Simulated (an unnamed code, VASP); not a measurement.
One calculation of GaF, two programs

```
Ga F
1.0
     3.14926    0.00000    0.00000
     0.00000    3.14926    0.00000
     0.00000    0.00000    3.20841
Ga F
1 1
Direct
  0.00000 0.00000 0.00000
  0.50000 0.50000 0.50000
```

Change from the starting cell: species swapped into the MgIn type (P4/mmm, No. 123).

Alike in both runs: functional PBE; k mesh 6 × 6 × 4; occupations gaussian, width 0.1 eV; no spin polarisation.

The unnamed code relaxed the structure, and its values are those at the end. VASP's run is a single point on that final structure, the one shown.

|  | VASP | unnamed code |
| --- | --- | --- |
| version | VASP 6.6.1 | unnamed code |
| potentials or method | VASP PAW PBE potentials, release 64 (Ga_d, F) | scalar-relativistic, plane waves, PAW |
| plane-wave cutoff (eV) | 520 | 420 |
| valence electrons in the cell | 20 | 20 |

VASP gave:

- gap on the k mesh at the Fermi level (eV): 0.31
- least direct gap on the mesh (eV): 1.07
- pressure (GPa): 0.0

Estimate the unnamed code's values.

gap on the k mesh at the Fermi level (eV): 0.31; least direct gap on the mesh (eV): 1.08; pressure (GPa): 0.1.

With one functional, cell and mesh, what is left measures potentials, basis and numerics.

Caveats: the k mesh is coarse (spacing up to 0.49 Å⁻¹), so the values aren't converged. A k mesh can miss the band edges.

Time and hardware:

|  | unnamed code | VASP |
| --- | --- | --- |
| wall time | 5 s | not given |
| run on | 1 thread | 1 core |
| processor | AMD EPYC 9R45 (Zen 5) | Intel Xeon Platinum 8259CL (Skylake/Cascade Lake) |
| launch command | `dft run input.yaml --threads 1 --pin off --max-ram 2048MiB --backend cpu --events-out ev --progress --plain --runs-dir out` | `mpirun -np 1 vasp_std > vasp.out` |

Each time is that of a single run on a host shared with other jobs, which can slow it. The unnamed code's time covers its whole relaxation, of 9 steps. The unnamed code was a development build. These times show the scale of the cost.
